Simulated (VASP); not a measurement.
Output of a VASP run:

### OUTCAR
```
 ion  position               nearest neighbor table
   1  0.000  0.000  0.000-   2 2.39   3 2.39   2 2.39   3 2.39   3 2.39   3 2.39   2 2.39   2 2.39
                             3 2.39   3 2.39   2 2.39   2 2.39
   2  0.333  0.667  0.500-   3 1.73   3 1.73   3 1.73   1 2.39   1 2.39   1 2.39   1 2.39   1 2.39
                             1 2.39
   3  0.667  0.333  0.500-   2 1.73   2 1.73   2 1.73   1 2.39   1 2.39   1 2.39   1 2.39   1 2.39
                             1 2.39
  LATTYP: Found a hexagonal cell.
 ALAT       =     2.9895538703
 C/A-ratio  =     1.1054257724
 Subroutine PRICEL returns:
 Original cell was already a primitive cell.
 Subroutine GETGRP returns: Found 24 space group operations
The static configuration has the point symmetry D_6h.
The dynamic configuration has the point symmetry D_6h.
 Subroutine INISYM returns: Found 24 space group operations
 Subroutine IBZKPT returns following result:
 Found    126 irreducible k-points:

 Following reciprocal coordinates:
            Coordinates               Weight
  0.000000  0.000000  0.000000      1.000000
  0.076923 -0.000000  0.000000      6.000000
  0.153846 -0.000000  0.000000      6.000000
  0.230769 -0.000000  0.000000      6.000000
  0.307692 -0.000000  0.000000      6.000000
  0.384615  0.000000  0.000000      6.000000
  0.461538 -0.000000  0.000000      6.000000
  0.076923  0.076923  0.000000      6.000000
  0.153846  0.076923  0.000000     12.000000
  0.230769  0.076923  0.000000     12.000000
  0.307692  0.076923  0.000000     12.000000
  0.384615  0.076923  0.000000     12.000000
  0.461538  0.076923  0.000000      6.000000
  0.153846  0.153846  0.000000      6.000000
  0.230769  0.153846  0.000000     12.000000
  0.307692  0.153846  0.000000     12.000000
  0.384615  0.153846  0.000000     12.000000
  0.230769  0.230769  0.000000      6.000000
  0.307692  0.230769  0.000000     12.000000
  0.384615  0.230769  0.000000      6.000000
  0.307692  0.307692  0.000000      6.000000
  0.000000  0.000000  0.100000      2.000000
  0.076923 -0.000000  0.100000     12.000000
  0.153846 -0.000000  0.100000     12.000000
  0.230769 -0.000000  0.100000     12.000000
  0.307692 -0.000000  0.100000     12.000000
  0.384615  0.000000  0.100000     12.000000
  0.461538 -0.000000  0.100000     12.000000
  0.076923  0.076923  0.100000     12.000000
  0.153846  0.076923  0.100000     24.000000
  0.230769  0.076923  0.100000     24.000000
  0.307692  0.076923  0.100000     24.000000
  0.384615  0.076923  0.100000     24.000000
  0.461538  0.076923  0.100000     12.000000
  0.153846  0.153846  0.100000     12.000000
  0.230769  0.153846  0.100000     24.000000
  0.307692  0.153846  0.100000     24.000000
  0.384615  0.153846  0.100000     24.000000
  0.230769  0.230769  0.100000     12.000000
  0.307692  0.230769  0.100000     24.000000
   k-points           NKPTS =    126   k-points in BZ     NKDIM =    126   number of bands    NBANDS=      8
   number of dos      NEDOS =    601   number of ions     NIONS =      3
   total plane-waves  NPLWV =  16128
   dimension x,y,z NGX =    24 NGY =   24 NGZ =   28
   dimension x,y,z NGXF=    48 NGYF=   48 NGZF=   56
   ions per type =               1   2
   PREC   = accura    normal or accurate (medium, high low for compatibility)
   ISTART =      0    job   : 0-new  1-cont  2-samecut
   ICHARG =      2    charge: 1-file 2-atom 10-const
   ISPIN  =      1    spin polarized calculation?
   LNONCOLLINEAR =      F non collinear calculations
   LSORBIT =      F    spin-orbit coupling
   INIWAV =      1    electr: 0-lowe 1-rand  2-diag
   ENCUT  =  520.0 eV  38.22 Ry    6.18 a.u.   5.56  5.56  6.14*2*pi/ulx,y,z
   NELM   =    100;   NELMIN=  2; NELMDL= -5     # of ELM steps
   EDIFF  = 0.1E-06   stopping-criterion for ELM
   LREAL  =      F    real-space projection
   NLSPLINE    = F    spline interpolate recip. space projectors
   LMAXMIX     =    2 max onsite mixed and CHGCAR
...
```

**OSZICAR**
```
       N       E                     dE             d eps       ncg     rms          rms(c)
DAV:   1    -0.917495120280E+01   -0.91750E+01   -0.39805E+03  2216   0.875E+02
DAV:   2    -0.315099350912E+02   -0.22335E+02   -0.21721E+02  2968   0.124E+02
DAV:   3    -0.317629657781E+02   -0.25303E+00   -0.25296E+00  2624   0.151E+01
DAV:   4    -0.317635444497E+02   -0.57867E-03   -0.58715E-03  3248   0.676E-01
DAV:   5    -0.317635454533E+02   -0.10036E-05   -0.95939E-06  2712   0.139E-02    0.743E+00
DAV:   6    -0.241598495515E+02    0.76037E+01   -0.36056E+00  2288   0.144E+01    0.358E+00
DAV:   7    -0.239588688834E+02    0.20098E+00   -0.10257E+00  2576   0.959E+00    0.171E+00
DAV:   8    -0.242978627765E+02   -0.33899E+00   -0.36711E-01  2736   0.666E+00    0.764E-01
DAV:   9    -0.241222777038E+02    0.17559E+00   -0.31441E-01  2160   0.694E+00    0.319E-01
DAV:  10    -0.242907565030E+02   -0.16848E+00   -0.31522E-01  2096   0.681E+00    0.460E-01
DAV:  11    -0.242941415292E+02   -0.33850E-02   -0.53296E-03  3104   0.739E-01    0.174E-01
DAV:  12    -0.242956889482E+02   -0.15474E-02   -0.18140E-03  2344   0.507E-01    0.167E-01
DAV:  13    -0.243016355666E+02   -0.59466E-02   -0.99440E-03  2064   0.136E+00    0.134E-01
DAV:  14    -0.243018119423E+02   -0.17638E-03   -0.11754E-04  3216   0.136E-01    0.150E-01
DAV:  15    -0.243018394767E+02   -0.27534E-04   -0.22964E-06  2320   0.234E-02    0.135E-01
DAV:  16    -0.243019505082E+02   -0.11103E-03   -0.15514E-04  2192   0.191E-01    0.235E-02
DAV:  17    -0.243019624826E+02   -0.11974E-04   -0.10463E-05  2304   0.538E-02    0.235E-02
DAV:  18    -0.243019608854E+02    0.15972E-05   -0.35134E-06  2360   0.316E-02    0.903E-03
DAV:  19    -0.243019677363E+02   -0.68509E-05   -0.12558E-06  2536   0.171E-02    0.832E-04
DAV:  20    -0.243019671839E+02    0.55246E-06   -0.21973E-07  2336   0.722E-03    0.336E-03
DAV:  21    -0.243019694067E+02   -0.22228E-05   -0.14378E-07  2144   0.625E-03    0.138E-03
DAV:  22    -0.243019683573E+02    0.10493E-05   -0.29202E-08  1192   0.280E-03    0.316E-04
DAV:  23    -0.243019683839E+02   -0.26566E-07   -0.96966E-10  1120   0.395E-04
   1 F= -.24301968E+02 E0= -.24301968E+02  d E =0.000000E+00
       N       E                     dE             ncg
```

**OUTCAR**
```
------------------------ aborting loop because EDIFF is reached ----------------------------------------
  FORCE on cell =-STRESS in cart. coord.  units (eV):
  Direction    XX          YY          ZZ          XY          YZ          ZX
  --------------------------------------------------------------------------------------
  Total       -0.0722653     -0.0722653     -0.0675701      0.0000000      0.0000000     -0.0000000
  in kB       -4.5264858     -4.5264842     -4.2323880      0.0000000      0.0000000     -0.0000000
  external PRESSURE =      -4.4284527 kB  Pullay stress =       0.0000000 kB
  volume of cell :       25.58
      direct lattice vectors                 reciprocal lattice vectors
     1.494777133 -2.589029484  0.000000000     0.334498026 -0.193122559  0.000000000
     1.494777133  2.589029484  0.000000000     0.334498026  0.193122559  0.000000000
     0.000000000  0.000000000  3.304729896     0.000000000  0.000000000  0.302596591
 POSITION                                       TOTAL-FORCE (eV/Angst)
 -----------------------------------------------------------------------------------
      0.00000      0.00000      0.00000        -0.000000      0.000000      0.000000
      1.49478      0.86301      1.65236        -0.000000      0.000000      0.000000
      1.49478     -0.86301      1.65236         0.000000     -0.000000      0.000000
 -----------------------------------------------------------------------------------
    total drift:                                0.000000     -0.000000      0.000000
  FREE ENERGIE OF THE ION-ELECTRON SYSTEM (eV)
  ---------------------------------------------------
  free  energy   TOTEN  =       -24.3019683839 eV

  energy  without entropy=      -24.3019683839  energy(sigma->0) =      -24.30196838

 total charge

# of ion       s       p       d       tot
------------------------------------------
    1        0.395   0.358   0.000   0.753
    2        0.684   1.347   0.000   2.031
    3        0.684   1.347   0.000   2.031
--------------------------------------------------
tot          1.763   3.052   0.000   4.815

 Electric field gradients after diagonalization (V/A^2)
 (convention: |V_zz| > |V_xx| > |V_yy|)
----------------------------------------------------------------------
 ion       V_xx      V_yy      V_zz     asymmetry (V_yy - V_xx)/ V_zz
----------------------------------------------------------------------
   1      -0.811    -0.811     1.623       0.000
   2      -7.741    -7.741    15.481       0.000
   3      -7.741    -7.741    15.481       0.000
```
(Selected blocks of OUTCAR.)

**POSCAR**
```
AlB2
1
    1.4947771325    -2.5890294837    -0.0000000000
    1.4947771325     2.5890294837    -0.0000000000
    0.0000000000    -0.0000000000     3.3047298961
Al B
1 2
Direct
  1.0000000000   1.0000000000   1.0000000000
  0.3333330000   0.6666670000   0.5000000000
  0.6666670000   0.3333330000   0.5000000000
```

Question: Reconstruct the remaining input files.

Answer: One answer among several that fit: the input of the run itself, MS2 meta-GGA, plane waves, VASP's PBE PAW potentials (set 64).

KPOINTS:
```
Automatic mesh
0
Gamma
13 13 10
0 0 0
```

**INCAR**
```
# general
SYSTEM  = AlB2
PREC    = Accurate
ENCUT   = 520
LREAL   = .FALSE.
LASPH   = .TRUE.

# electronic loop
EDIFF   = 1E-7
NELM    = 100
ALGO    = Normal
LMIXTAU = .TRUE.

# smearing
ISMEAR  = -5

# functional
METAGGA = MS2

# ions
ISIF    = 2

# output
LWAVE   = .FALSE.
LCHARG  = .FALSE.
LORBIT  = 11
NEDOS   = 601

# other
LEFG    = .TRUE.
```

### KPOINTS_OPT
```
k-points along high-symmetry lines
6
Line-mode
Reciprocal
  0.000000   0.000000   0.000000 ! GAMMA
  0.000000   0.500000   0.000000 ! M

  0.000000   0.500000   0.000000 ! M
 -0.333333   0.666667   0.000000 ! K

 -0.333333   0.666667   0.000000 ! K
  0.000000   0.000000   0.000000 ! GAMMA

  0.000000   0.000000   0.000000 ! GAMMA
  0.000000   0.000000   0.500000 ! A

  0.000000   0.000000   0.500000 ! A
  0.000000   0.500000   0.500000 ! L

  0.000000   0.500000   0.500000 ! L
 -0.333333   0.666667   0.500000 ! H

 -0.333333   0.666667   0.500000 ! H
  0.000000   0.000000   0.500000 ! A

  0.000000   0.500000   0.500000 ! L
  0.000000   0.500000   0.000000 ! M

 -0.333333   0.666667   0.500000 ! H
 -0.333333   0.666667   0.000000 ! K
```

POTCAR, in this order: Al B (PBE.64 set). Program: vasp_std.

For a metal the tetrahedron method with Blöchl corrections gives inexact stress and forces.

The compound is AlB2 in the AlB2 type structure. It was relaxed first. The electron count is odd and the run is not spin-polarised, which forces a metal.
